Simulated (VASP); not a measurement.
# RbPO3 (Pm-3m) in VASP: a series of runs, part 2 of 2

VASP 6.6.1.

## 4. Single point, PBEsol

This run uses another cell than the first one, of 10.01 Å³/atom, 1.007 times its volume.

Contents of INCAR:

```
SYSTEM = RbPO3
PREC     = Accurate       ! precision mode
ENCUT    = 600            ! plane-wave cutoff, eV
EDIFF    = 1E-6           ! SCF threshold, eV
ISMEAR   = 1              ! smearing method
SIGMA    = 0.02           ! smearing width, eV
LREAL    = .FALSE.        ! projectors in reciprocal space
LASPH    = .TRUE.         ! aspherical terms in the spheres
NELM     = 120            ! most SCF steps
ALGO     = Normal         ! electronic algorithm
ISIF     = 2              ! what is computed and relaxed
LWAVE    = .FALSE.        ! write WAVECAR
LCHARG   = .TRUE.         ! write CHGCAR
GGA      = PS             ! functional
LELF     = .TRUE.         ! ELF
LVHAR    = .TRUE.       
NBANDS   = 24             ! bands
GGA_COMPAT= .FALSE.
```

Contents of KPOINTS:

```
regular mesh
0
G
  6 6 6
  0 0 0
```

Contents of POSCAR:

```
RbPO3
1.0
    3.6850423548      0.0000000000      0.0000000000
    0.0000000000      3.6850423548      0.0000000000
    0.0000000000      0.0000000000      3.6850423548
Rb P O
1 1 3
Direct
    0.0000000000      0.0000000000      0.0000000000
    0.5000000000      0.5000000000      0.5000000000
    0.5000000000      0.5000000000      0.0000000000
    0.0000000000      0.5000000000      0.5000000000
    0.5000000000      0.0000000000      0.5000000000
```

Potentials or basis: VASP PAW PBE potentials, release 64 (Rb_sv, P, O).

The run is started by

```bash
cat potpaw_PBE.64/Rb_sv/POTCAR potpaw_PBE.64/P/POTCAR potpaw_PBE.64/O/POTCAR > POTCAR
mpirun -np 1 vasp_std > vasp.out
```

OUTCAR:

```text
SYSTEM = RbPO3
   PREC = Accurate
   ENCUT = 600
   EDIFF = 1E-6
   ISMEAR = 1
   LREAL = .FALSE.
   LASPH = .TRUE.
   NELM = 120
   ISIF = 2
   GGA = PS

 ion  position               nearest neighbor table
   1  0.000  0.000  0.000-   3 2.61   4 2.61   5 2.61   4 2.61   5 2.61   3 2.61   4 2.61   4 2.61
                             3 2.61   5 2.61   5 2.61   3 2.61   2 3.19   2 3.19   2 3.19   2 3.19
   2  0.500  0.500  0.500-   3 1.84   4 1.84   5 1.84   3 1.84   5 1.84   4 1.84   1 3.19   1 3.19
                             1 3.19   1 3.19   1 3.19   1 3.19   1 3.19   1 3.19
   3  0.500  0.500  0.000-   2 1.84   2 1.84   1 2.61   1 2.61   1 2.61   1 2.61
   4  0.000  0.500  0.500-   2 1.84   2 1.84   1 2.61   1 2.61   1 2.61   1 2.61
   5  0.500  0.000  0.500-   2 1.84   2 1.84   1 2.61   1 2.61   1 2.61   1 2.61

  LATTYP: Found a simple cubic cell.
 ALAT       =     3.6850423548

  Lattice vectors:

 A1 = (   3.6850423548,   0.0000000000,   0.0000000000)
 A2 = (   0.0000000000,   3.6850423548,   0.0000000000)
 A3 = (   0.0000000000,   0.0000000000,   3.6850423548)

Analysis of symmetry for initial positions (statically):
=====================================================================
[... 177 lines left out ...]
 cond. band min:       4.4761431655   @ k =   0.5000   0.5000   0.0000
 fundamental gap:      0.0876551357
 Fermi energy:         4.4003400528

 k-point     1 :       0.0000    0.0000    0.0000
  band No.  band energies     occupation
      1     -18.9740      2.00000
      2     -15.3388      2.00000
      3     -12.3382      2.00000
      4     -12.3382      2.00000
      5      -4.6701      2.00000
      6      -4.6701      2.00000
[... 529 lines left out ...]
     23      16.5043      0.00000
     24      19.5155      0.00000

------------------------ aborting loop because EDIFF is reached ----------------------------------------

  FORCE on cell =-STRESS in cart. coord.  units (eV):
  Direction    XX          YY          ZZ          XY          YZ          ZX
  --------------------------------------------------------------------------------------
  -------------------------------------------------------------------------------------
  Total        0.1280343      0.1280343      0.1280343     -0.0000000     -0.0000000      0.0000000
  in kB        4.0992978      4.0992978      4.0992978     -0.0000000     -0.0000000      0.0000000
  external PRESSURE =       4.0992978 kB  Pullay stress =       0.0000000 kB

 VOLUME and BASIS-vectors are now :
 -----------------------------------------------------------------------------
  energy-cutoff  :      600.00
  volume of cell :       50.04
      direct lattice vectors                 reciprocal lattice vectors
     3.685042355  0.000000000  0.000000000     0.271367302  0.000000000  0.000000000
     0.000000000  3.685042355  0.000000000     0.000000000  0.271367302  0.000000000
     0.000000000  0.000000000  3.685042355     0.000000000  0.000000000  0.271367302

 POSITION                                       TOTAL-FORCE (eV/Angst)
 -----------------------------------------------------------------------------------
      0.00000      0.00000      0.00000         0.000000      0.000000      0.000000
      1.84252      1.84252      1.84252         0.000000      0.000000      0.000000
      1.84252      1.84252      0.00000         0.000000      0.000000      0.000000
      0.00000      1.84252      1.84252         0.000000      0.000000      0.000000
      1.84252      0.00000      1.84252         0.000000      0.000000      0.000000
 -----------------------------------------------------------------------------------
    total drift:                                0.000000      0.000000     -0.000000

  FREE ENERGIE OF THE ION-ELECTRON SYSTEM (eV)
  ---------------------------------------------------
  free  energy   TOTEN  =       -28.3634862993 eV

  energy  without entropy=      -28.3634206345  energy(sigma->0) =      -28.36346441
```

OSZICAR:

```text
N       E                     dE             d eps       ncg     rms          rms(c)
DAV:   1     0.165621950229E+03    0.16562E+03   -0.19326E+04   960   0.149E+03
DAV:   2    -0.241130251699E+02   -0.18973E+03   -0.18114E+03  1280   0.293E+02
DAV:   3    -0.324334384729E+02   -0.83204E+01   -0.82508E+01  1320   0.561E+01
DAV:   4    -0.326282486071E+02   -0.19481E+00   -0.19477E+00  1296   0.777E+00
DAV:   5    -0.326310380747E+02   -0.27895E-02   -0.27724E-02  1336   0.705E-01    0.190E+01
DAV:   6    -0.284474263475E+02    0.41836E+01   -0.10484E+01  1080   0.236E+01    0.114E+01
DAV:   7    -0.283898012375E+02    0.57625E-01   -0.70440E-01  1256   0.574E+00    0.603E+00
DAV:   8    -0.283702039788E+02    0.19597E-01   -0.18984E-01  1200   0.330E+00    0.965E-01
DAV:   9    -0.283636456346E+02    0.65583E-02   -0.27223E-02  1192   0.128E+00    0.256E-01
DAV:  10    -0.283635098897E+02    0.13574E-03   -0.25973E-03  1176   0.369E-01    0.914E-02
DAV:  11    -0.283634886894E+02    0.21200E-04   -0.22825E-04  1328   0.939E-02    0.510E-02
DAV:  12    -0.283634852916E+02    0.33978E-05   -0.23518E-05  1128   0.387E-02    0.169E-02
DAV:  13    -0.283634864308E+02   -0.11392E-05   -0.43921E-06  1232   0.133E-02    0.354E-03
DAV:  14    -0.283634862993E+02    0.13145E-06   -0.17379E-07   600   0.289E-03
   1 F= -.28363486E+02 E0= -.28363464E+02  d E =-.656648E-04
```

Run time: 61 s. Hardware: 1 thread of Intel Xeon 8259CL, shared host; peak memory 0.18 GiB.

Results:

- Free energy: -28.3635 eV
- Pressure: 0.4 GPa
- Band gap on the k mesh: zero (band 16 reaches 4.55 eV, above the bottom of band 17 at 4.23 eV)

Caveat: the PAW data sets were made with another functional, which shifts forces and pressure a little.

## 5. Summary

```csv
cell,k mesh,gap on the mesh (eV),pressure (GPa)
"a = 3.677 Å, 5 atoms",5 × 5 × 5,none,0.4
"a = 3.697 Å, 5 atoms",5 × 5 × 5,none,-2.2
"a = 3.685 Å, 5 atoms",6 × 6 × 6,none,0.4
```

Alike in all rows: task single point; level PBEsol; potentials or basis VASP PAW PBE potentials, release 64 (Rb_sv, P, O); no spin polarisation; cutoff (eV) 600; smearing methfessel-paxton 0.02 eV.

Caveats: the PAW data sets were made with another functional, which shifts forces and pressure a little.

Absolute energies hang on the potentials; compare differences alone.
